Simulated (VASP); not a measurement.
These are PBE GGA with spin-orbit coupling, VASP's PBE PAW potentials (set 64) (plane waves; VASP) values and carry that method's errors.

Input for VASP

**POSCAR**
```
NaI
1
    0.0000000000     3.2186550000     3.2186550000
    3.2186550000     0.0000000000     3.2186550000
    3.2186550000     3.2186550000     0.0000000000
Na I
1 1
Direct
  0.0037980000  -0.0012100000  -0.0047640000
  0.4962020000   0.5012100000   0.5047640000
```

KPOINTS:
```
kpoints
0
G
  5 5 5
```

INCAR:
```
ALGO=Normal
EDIFF=1E-6
ENCUT=300
GGA=PE
GGA_COMPAT=F
ISIF=2
ISMEAR=-1
LASPH=T
LCHARG=F
LMAXMIX=4
LNONCOLLINEAR=T
LORBIT=11
LREAL=F
LSORBIT=T
LWAVE=F
MAGMOM=6*0.0
NELM=100
PREC=Accurate
SIGMA=0.02
SYSTEM=NaI
```

POTCAR, in this order: Na_pv I (PBE.64 set). Program: vasp_ncl.

What VASP printed:

File OSZICAR:
```
       N       E                     dE             d eps       ncg     rms          rms(c)
DAV:   1     0.860586369374E+02    0.86059E+02   -0.49640E+03  5892   0.792E+02
DAV:   2     0.133564411546E+01   -0.84723E+02   -0.81262E+02  6408   0.236E+02
DAV:   3    -0.539900230709E+01   -0.67346E+01   -0.67101E+01  6982   0.764E+01
DAV:   4    -0.556829319525E+01   -0.16929E+00   -0.16924E+00  7250   0.125E+01
DAV:   5    -0.557113023377E+01   -0.28370E-02   -0.28370E-02  6848   0.150E+00    0.351E+00
DAV:   6    -0.550965755453E+01    0.61473E-01   -0.79231E-02  6346   0.189E+00    0.223E+00
DAV:   7    -0.550010852169E+01    0.95490E-02   -0.31006E-02  6790   0.107E+00    0.164E+00
DAV:   8    -0.550209898984E+01   -0.19905E-02   -0.11854E-02  6364   0.736E-01    0.429E-01
DAV:   9    -0.550264017603E+01   -0.54119E-03   -0.14499E-03  5656   0.323E-01    0.821E-02
DAV:  10    -0.550266380823E+01   -0.23632E-04   -0.80742E-05  7042   0.620E-02    0.544E-02
DAV:  11    -0.550268214161E+01   -0.18333E-04   -0.13032E-05  5770   0.459E-02    0.243E-02
DAV:  12    -0.550269546393E+01   -0.13322E-04   -0.19023E-05  5860   0.363E-02    0.387E-03
DAV:  13    -0.550269537068E+01    0.93251E-07   -0.48353E-07  5136   0.860E-03
   1 F= -.55026954E+01 E0= -.55026954E+01  d E =-.103706E-10  mag=     0.0000    -0.0000    -0.0000
```

**OUTCAR**
```
------------------------ aborting loop because EDIFF is reached ----------------------------------------
  FORCE on cell =-STRESS in cart. coord.  units (eV):
  Direction    XX          YY          ZZ          XY          YZ          ZX
  --------------------------------------------------------------------------------------
  Total        0.3153624      0.3026069      0.3047566     -0.0003405      0.0001406      0.0008424
  in kB        7.5764750      7.2700292      7.3216748     -0.0081812      0.0033786      0.0202390
  external PRESSURE =       7.3893930 kB  Pullay stress =       0.0000000 kB
  volume of cell :       66.69
      direct lattice vectors                 reciprocal lattice vectors
     0.000000000  3.218655000  3.218655000    -0.155344391  0.155344391  0.155344391
     3.218655000  0.000000000  3.218655000     0.155344391 -0.155344391  0.155344391
     3.218655000  3.218655000  0.000000000     0.155344391  0.155344391 -0.155344391
  FREE ENERGIE OF THE ION-ELECTRON SYSTEM (eV)
  ---------------------------------------------------
  free  energy   TOTEN  =        -5.5026953707 eV

  energy  without entropy=       -5.5026953707  energy(sigma->0) =       -5.50269537

 total charge

# of ion       s       p       d       tot
------------------------------------------
    1        0.044   5.972   0.000   6.015
    2        1.494   2.857   0.003   4.354
--------------------------------------------------
tot          1.538   8.829   0.003  10.370

 magnetization (x)

# of ion       s       p       d       tot
------------------------------------------
    1        0.000   0.000   0.000   0.000
    2        0.000   0.000   0.000   0.000
--------------------------------------------------
tot          0.000   0.000   0.000   0.000

 magnetization (y)

# of ion       s       p       d       tot
------------------------------------------
    1       -0.000   0.000   0.000   0.000
    2       -0.000   0.000  -0.000   0.000
--------------------------------------------------
tot         -0.000   0.000  -0.000   0.000

 magnetization (z)

# of ion       s       p       d       tot
------------------------------------------
    1       -0.000  -0.000   0.000  -0.000
    2        0.000   0.000  -0.000   0.000
--------------------------------------------------
tot          0.000   0.000  -0.000   0.000

 Ion:    1  E_soc:     -0.0007805

 Ion:    2  E_soc:     -0.2473129
```
(Selected blocks of OUTCAR.)

At this cut-off the stress carries a Pulay error, which pulls relaxed volumes low.

The structure comes from a computed database's NaI entry; how it stands against other phases isn't given here. The cell was not relaxed at this level, atoms are displaced from their ideal sites. The run is one of a series of settings (GGA_COMPAT = .FALSE., LNONCOLLINEAR = .TRUE., LSORBIT = .TRUE., MAGMOM = 0.0 0.0 0.0 0.0 0.0 0.0, program vasp_ncl against the base run), some of them coarse on purpose.
